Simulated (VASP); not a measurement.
These are r2SCAN meta-GGA, VASP's PBE PAW potentials (set 64) (plane waves; VASP 6.6.1) values and carry that method's errors.

VASP input:

File POSCAR:
```
PtS2
1
    1.7734445990    -3.0716962205     0.0000000000
    1.7734445990     3.0716962205     0.0000000000
    0.0000000000     0.0000000000     5.5959334031
Pt S
1 2
Direct
  0.0000000000   0.0000000000   0.0000000000
  0.3333330000   0.6666670000   0.2205310222
  0.6666670000   0.3333330000   0.7794689778
```

INCAR:
```
LMAXMIX = 6
ALGO = Normal
LEFG = T
ENCUT = 520   # plane-wave cut-off (eV)
NELM = 100   # most electronic steps
PREC = Accurate
METAGGA = R2SCAN
LWAVE = F
LREAL = F
LASPH = T
LMIXTAU = T
LORBIT = 11   # lm-projected
ISIF = 2   # forces and stress, cell fixed
ISMEAR = -5   # tetrahedra, Bloechl
EDIFF = 1E-7   # SCF stop (eV)
SYSTEM = PtS2
LCHARG = F
NEDOS = 601   # DOS grid
```

KPOINTS_OPT:
```
k-points along high-symmetry lines
6
Line-mode
Reciprocal
  0.000000   0.000000   0.000000 ! GAMMA
  0.500000  -0.000000   0.000000 ! M

  0.500000  -0.000000   0.000000 ! M
  0.333333   0.333333   0.000000 ! K

  0.333333   0.333333   0.000000 ! K
  0.000000   0.000000   0.000000 ! GAMMA

  0.000000   0.000000   0.000000 ! GAMMA
  0.000000   0.000000   0.500000 ! A

  0.000000   0.000000   0.500000 ! A
  0.500000  -0.000000   0.500000 ! L

  0.500000  -0.000000   0.500000 ! L
  0.333333   0.333333   0.500000 ! H

  0.333333   0.333333   0.500000 ! H
  0.000000   0.000000   0.500000 ! A

  0.500000  -0.000000   0.500000 ! L
  0.500000  -0.000000   0.000000 ! M

  0.333333   0.333333   0.500000 ! H
  0.333333   0.333333   0.000000 ! K
```

**KPOINTS**
```
Automatic mesh
0
Gamma
8 8 5
0 0 0
```

POTCAR, in this order: Pt S (PBE.64 set). Program: vasp_std.

Unless said otherwise, spin-orbit coupling is left out, though it shifts the bands of the heavy elements here.

Q: Predict the energy per atom (σ→0), band gap (over mesh and band path).

A: 
```yaml
energy per atom (σ→0): -22.958 eV/atom
band gap (over mesh and band path): 1.36 eV
```

OSZICAR:
```
...
DAV:  13    -0.688734733423E+02   -0.32297E-03   -0.52288E-04  1592   0.281E-01    0.354E-02
DAV:  14    -0.688732376919E+02    0.23565E-03   -0.23001E-04  1263   0.191E-01    0.297E-02
DAV:  15    -0.688735546109E+02   -0.31692E-03   -0.17630E-04  1228   0.150E-01    0.472E-03
DAV:  16    -0.688735537830E+02    0.82797E-06   -0.75348E-06  1634   0.316E-02    0.433E-03
DAV:  17    -0.688735537287E+02    0.54292E-07   -0.10755E-07  1175   0.317E-03
   1 F= -.68873554E+02 E0= -.68873554E+02  d E =0.000000E+00
       N       E                     dE             ncg
       N       E                     dE             ncg
```

The compound is PtS2 in the 1T layered structure. It was relaxed first, which changed the volume by +11 %.
